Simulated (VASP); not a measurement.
# GaBi2BPt2: formation energy of a vacancy on the Ga site, part 2 of 5

Wanted: what a vacancy on the Ga site costs in GaBi2BPt2 and how the lattice relaxes round it. The cell takes the structure of Bi2Pt from the Materials Project database, with elements swapped. The cell is invented: it takes the structure of a Materials Project entry for Bi2Pt (space group 164 there), with some of its atoms replaced by other elements, volume scaled by an estimate. It may not be a known or stable phase.

VASP 6.6.1, plane waves and PAW; the level of theory is named at each step.

So far. Step 2 (The host at zero pressure): The run ended after 23 ionic steps, 3.789 eV below its first step, once forces and stress met EDIFFG = -0.02.

### 3. The perfect supercell

Level of this step: PBEsol; plane waves and PAW (Bi, Pt, Ga, B); invented cell (VASP).

System of this step: GaBi2BPt2. It takes space group P3m1 (No. 156, trigonal). Conventional cell: a = 3.627 Å, b = 3.627 Å, c = 10.320 Å, α = 90.00°, β = 90.00°, γ = 120.00°. Bi has 3 Pt at 2.92 Å and 3 Ga at 3.12 Å and 3 B at 3.16 Å nearest. Nearest to Bi lie 3 Pt at 2.86 Å. Pt has 3 Ga at 2.48 Å and 3 Bi at 2.86 Å nearest. Pt has 3 B at 2.12 Å and 3 Bi at 2.92 Å nearest. Ga has 3 Pt at 2.48 Å and 3 Bi at 3.12 Å nearest. Nearest to B lie 3 Pt at 2.12 Å. it takes the structure of a Materials Project entry for Bi2Pt (space group 164 there), with some of its atoms replaced by other elements, volume scaled by an estimate. Farther neighbours are not listed.

The same cell, mesh and cutoff without the defect give the energy to subtract and, in a gapped host, the band edges to count from, so that most errors cancel.

Input file INCAR:

```
SYSTEM = GaBi2BPt2
PREC = Normal
ENCUT = 320
EDIFF = 1E-05
NELM = 120
ISMEAR = 1
SIGMA = 0.2
LREAL = Auto
ALGO = Fast
GGA = PS
NBANDS = 96
LORBIT = 11
LWAVE = .FALSE.
LCHARG = .FALSE.
KPAR = 4
```

Input file POSCAR:

```
GaBi2BPt2
1.0
    7.2535368196      0.0000000000      0.0000000000
   -3.6267684098      6.2817475688      0.0000000000
    0.0000000000      0.0000000000     10.3199197986
Bi Pt Ga B
8 8 4 4
Direct
    0.3333333350      0.1666666650      0.8652538350
    0.3333333350      0.6666666650      0.8652538350
    0.8333333350      0.1666666650      0.8652538350
    0.8333333350      0.6666666650      0.8652538350
    0.3333333350      0.1666666650      0.3243224723
    0.3333333350      0.6666666650      0.3243224723
    0.8333333350      0.1666666650      0.3243224723
    0.8333333350      0.6666666650      0.3243224723
    0.0000000000      0.0000000000      0.5125513697
    0.0000000000      0.5000000000      0.5125513697
    0.5000000000      0.0000000000      0.5125513697
    0.5000000000      0.5000000000      0.5125513697
    0.0000000000      0.0000000000      0.0621548840
    0.0000000000      0.5000000000      0.0621548840
    0.5000000000      0.0000000000      0.0621548840
    0.5000000000      0.5000000000      0.0621548840
    0.1666666650      0.3333333350      0.6406137466
    0.1666666650      0.8333333350      0.6406137466
    0.6666666650      0.3333333350      0.6406137466
    0.6666666650      0.8333333350      0.6406137466
    0.1666666650      0.3333333350      0.0951036925
    0.1666666650      0.8333333350      0.0951036925
    0.6666666650      0.3333333350      0.0951036925
    0.6666666650      0.8333333350      0.0951036925
```

Input file KPOINTS:

```
Automatic mesh
0
Gamma
6 6 4
0 0 0
```

The projector-augmented-wave data sets are Bi, Pt, Ga and B (PBE family, release 64).

Launch:

```bash
> mpirun -np 4 vasp_std
```

Output:

```text
[banner, memory and clock lines left out]
running    4 mpi-ranks, on    1 nodes
 distrk:  each k-point on    1 cores,    4 groups
 distr:  one band on    1 cores,    1 groups

 POSCAR found type information on POSCAR BiPtGaB
 POSCAR found :  4 types and      24 ions
 [... a notice as in an earlier step ...]

 LDA part: xc-table for (Slater+PW92), standard interpolation
 POSCAR, INCAR and KPOINTS ok, starting setup
 FFT: planning ... GRIDC
 FFT: planning ... GRID_SOFT
 FFT: planning ... GRID
 WAVECAR not read
 entering main loop
       N       E                     dE             d eps       ncg     rms          rms(c)
DAV:   1     0.510245847901E+03    0.51025E+03   -0.44767E+04  4608   0.878E+02
DAV:   2    -0.967252761179E+02   -0.60697E+03   -0.56559E+03  5448   0.191E+02
DAV:   3    -0.137256910103E+03   -0.40532E+02   -0.39040E+02  5512   0.471E+01
DAV:   4    -0.138598307033E+03   -0.13414E+01   -0.13308E+01  5832   0.868E+00
DAV:   5    -0.138632342287E+03   -0.34035E-01   -0.33993E-01  5456   0.142E+00    0.296E+01
RMM:   6    -0.132772294286E+03    0.58600E+01   -0.31109E+01  4633   0.137E+01    0.131E+01
RMM:   7    -0.131786094040E+03    0.98620E+00   -0.53210E+00  4795   0.583E+00    0.634E+00
RMM:   8    -0.131474385431E+03    0.31171E+00   -0.10855E+00  5113   0.222E+00    0.318E+00
RMM:   9    -0.131411821015E+03    0.62564E-01   -0.29668E-01  5182   0.132E+00    0.101E+00
RMM:  10    -0.131405024854E+03    0.67962E-02   -0.83092E-02  5450   0.676E-01    0.320E-01
RMM:  11    -0.131405783638E+03   -0.75878E-03   -0.17835E-02  5599   0.254E-01    0.203E-01
RMM:  12    -0.131405785114E+03   -0.14766E-05   -0.30897E-03  5492   0.127E-01    0.480E-02
RMM:  13    -0.131405843973E+03   -0.58858E-04   -0.10514E-03  5814   0.621E-02    0.327E-02
RMM:  14    -0.131405842580E+03    0.13924E-05   -0.14138E-04  5464   0.291E-02    0.111E-02
RMM:  15    -0.131405845993E+03   -0.34126E-05   -0.41980E-05  4116   0.138E-02
   1 F= -.13140585E+03 E0= -.13139888E+03  d E =-.208895E-01
```

Wall time 90 s (4 MPI ranks of AMD EPYC 7R43, shared host); peak memory 1.6 GiB; 5.9 min of CPU time.

Parts of OUTCAR (step 3):

```text
  LATTYP: Found a hexagonal cell.
 ALAT       =     7.2535368196
 C/A-ratio  =     1.4227431466

The static configuration has the point symmetry C_3v.

 Found     24 irreducible k-points:

   k-points           NKPTS =     24   k-points in BZ     NKDIM =     24   number of bands    NBANDS=     96

   dimension x,y,z NGX =    32 NGY =   32 NGZ =   48
   dimension x,y,z NGXF=    64 NGYF=   64 NGZF=   96

   ENCUT  =  320.0 eV  23.52 Ry    4.85 a.u.  10.58 10.58 15.05*2*pi/ulx,y,z

   NELECT =     144.0000    total number of electrons

 E-fermi :   7.1369

 k-point     1 :       0.0000    0.0000    0.0000
  band No.  band energies     occupation
    ...
     68       6.2477      2.00000
     69       6.2477      2.00000
     70       6.6565      2.00355
     71       6.6565      2.00355
     72       6.6566      2.00355
     73       7.9530     -0.00000
     74       7.9530     -0.00000
     75       7.9530     -0.00000
     76       8.2446     -0.00000
     77       8.4679     -0.00000
    ...

 k-point     2 :       0.1667   -0.0000    0.0000
  band No.  band energies     occupation
    ...
     68       6.2350      2.00000
     69       6.3149      2.00000
     70       6.7405      2.01692
     71       6.7405      2.01692
     72       6.9229      2.06192
     73       7.9332     -0.00000
     74       7.9454     -0.00000
     75       7.9454     -0.00000
     76       8.0700     -0.00000
     77       8.2666     -0.00000
    ...

  Total       -0.8014792     -0.8014793     -2.5405574      0.0000000      0.0000000      0.0000000
  in kB       -2.7308397     -2.7308400     -8.6563134      0.0000000      0.0000000      0.0000000
  external PRESSURE =      -4.7059977 kB  Pullay stress =       0.0000000 kB

  energy-cutoff  :      320.00
  volume of cell :      470.23
      direct lattice vectors                 reciprocal lattice vectors
     7.253536820  0.000000000  0.000000000     0.137863779  0.079595685  0.000000000
    -3.626768410  6.281747569  0.000000000     0.000000000  0.159191370  0.000000000
     0.000000000  0.000000000 10.319919799     0.000000000  0.000000000  0.096899978

 POSITION                                       TOTAL-FORCE (eV/Angst)
 -----------------------------------------------------------------------------------
      1.81338      1.04696      8.92935        -0.000000     -0.000000      0.134933
      0.00000      4.18783      8.92935         0.000000     -0.000000      0.134933
      5.44015      1.04696      8.92935         0.000000     -0.000000      0.134933
      3.62677      4.18783      8.92935         0.000000     -0.000000      0.134933
      1.81338      1.04696      3.34698        -0.000000      0.000000     -0.173053
      0.00000      4.18783      3.34698         0.000000      0.000000     -0.173053
      5.44015      1.04696      3.34698        -0.000000      0.000000     -0.173053
      3.62677      4.18783      3.34698         0.000000      0.000000     -0.173053
      0.00000      0.00000      5.28949        -0.000000      0.000000      0.032049
     -1.81338      3.14087      5.28949        -0.000000      0.000000      0.032049
      3.62677      0.00000      5.28949         0.000000      0.000000      0.032049
      1.81338      3.14087      5.28949        -0.000000      0.000000      0.032049
      0.00000      0.00000      0.64143        -0.000000      0.000000      0.038544
     -1.81338      3.14087      0.64143        -0.000000      0.000000      0.038544
      3.62677      0.00000      0.64143        -0.000000      0.000000      0.038544
      1.81338      3.14087      0.64143         0.000000      0.000000      0.038544
     -0.00000      2.09392      6.61108        -0.000000      0.000000     -0.082721
     -1.81338      5.23479      6.61108        -0.000000      0.000000     -0.082721
      3.62677      2.09392      6.61108        -0.000000      0.000000     -0.082721
      1.81338      5.23479      6.61108        -0.000000     -0.000000     -0.082721
     -0.00000      2.09392      0.98146         0.000000     -0.000000      0.050249
     -1.81338      5.23479      0.98146         0.000000     -0.000000      0.050249
      3.62677      2.09392      0.98146        -0.000000     -0.000000      0.050249
      1.81338      5.23479      0.98146         0.000000     -0.000000      0.050249
 -----------------------------------------------------------------------------------
    total drift:                               -0.000033      0.000044      0.088082

  FREE ENERGIE OF THE ION-ELECTRON SYSTEM (eV)
  ---------------------------------------------------
  free  energy   TOTEN  =      -131.4058459928 eV

  energy  without entropy=     -131.3849564505  energy(sigma->0) =     -131.39888281

 total charge
# of ion       s       p       d       tot
------------------------------------------
    1        1.756   1.833   0.139   3.728
    2        1.756   1.833   0.139   3.728
    3        1.756   1.833   0.139   3.728
    4        1.756   1.833   0.139   3.728
    5        1.773   1.731   0.147   3.652
    6        1.773   1.731   0.147   3.652
    7        1.773   1.731   0.147   3.652
    8        1.773   1.731   0.147   3.652
    9        0.752   0.429   8.209   9.390
   10        0.752   0.429   8.209   9.390
   11        0.752   0.429   8.209   9.390
   12        0.752   0.429   8.209   9.390
   13        0.813   0.642   8.084   9.539
   14        0.813   0.642   8.084   9.539
   15        0.813   0.642   8.084   9.539
   16        0.813   0.642   8.084   9.539
   17        1.185   1.034   0.146   2.365
   18        1.185   1.034   0.146   2.365
   19        1.185   1.034   0.146   2.365
   20        1.185   1.034   0.146   2.365
   21        0.720   0.935   0.000   1.654
   22        0.720   0.935   0.000   1.654
   23        0.720   0.935   0.000   1.654
   24        0.720   0.935   0.000   1.654
--------------------------------------------------
tot         27.995  26.419  66.897 121.312

[... 1 part as in an earlier step ...]

[... 7 further parts left out ...]
```

Numbers from this step:

```yaml
electronic_cycles: 15
electrons: 144
free_energy_toten: -131.4058 eV
energy_at_zero_smearing: -131.3989 eV
fermi_energy: 7.137 eV
```

Force by atom:

| atom | x (eV/Å) | y (eV/Å) | z (eV/Å) | size |
| --- | --- | --- | --- | --- |
| Bi1 | 0.000 | 0.000 | 0.135 | 0.135 |
| Bi2 | 0.000 | 0.000 | 0.135 | 0.135 |
| Bi3 | 0.000 | 0.000 | 0.135 | 0.135 |
| Bi4 | 0.000 | 0.000 | 0.135 | 0.135 |
| Bi5 | 0.000 | 0.000 | -0.173 | 0.173 |
| Bi6 | 0.000 | 0.000 | -0.173 | 0.173 |
| Bi7 | 0.000 | 0.000 | -0.173 | 0.173 |
| Bi8 | 0.000 | 0.000 | -0.173 | 0.173 |
| Pt9 | 0.000 | 0.000 | 0.032 | 0.032 |
| Pt10 | 0.000 | 0.000 | 0.032 | 0.032 |
| Pt11 | 0.000 | 0.000 | 0.032 | 0.032 |
| Pt12 | 0.000 | 0.000 | 0.032 | 0.032 |
| Pt13 | 0.000 | 0.000 | 0.039 | 0.039 |
| Pt14 | 0.000 | 0.000 | 0.039 | 0.039 |
| Pt15 | 0.000 | 0.000 | 0.039 | 0.039 |
| Pt16 | 0.000 | 0.000 | 0.039 | 0.039 |
| Ga17 | 0.000 | 0.000 | -0.083 | 0.083 |
| Ga18 | 0.000 | 0.000 | -0.083 | 0.083 |
| Ga19 | 0.000 | 0.000 | -0.083 | 0.083 |
| Ga20 | 0.000 | 0.000 | -0.083 | 0.083 |
| B21 | 0.000 | 0.000 | 0.050 | 0.050 |
| B22 | 0.000 | 0.000 | 0.050 | 0.050 |
| B23 | 0.000 | 0.000 | 0.050 | 0.050 |
| B24 | 0.000 | 0.000 | 0.050 | 0.050 |

At this mesh and cutoff the unrelaxed perfect cell keeps forces of up to 0.17 eV/Å, which the defect cells can relax away, so the formation energies come out somewhat too low.

The host is treated as a metal, as its relaxation found a gap under 0.3 eV or none, and only the neutral defect is run.

[end of part 2 of 5]

[Lines on the potential files, build, host, timing and source positions are cut from VASP's logs without a mark.]

[Logs are printed without paths, hosts, clocks, repeated set-up lines and the standing remarks that a program may print on its own settings, such as how far it seeks lower states.]

[Hosts, paths, dates, database ids (printed as entryN), source tags and the programs' standing remarks are cut or masked in the printed files.]

[In band tables of VASP the shares of atoms and orbitals are scaled to a sum of 1 inside the atoms' spheres.]

[Runs that stopped without an error message from VASP are left out.]
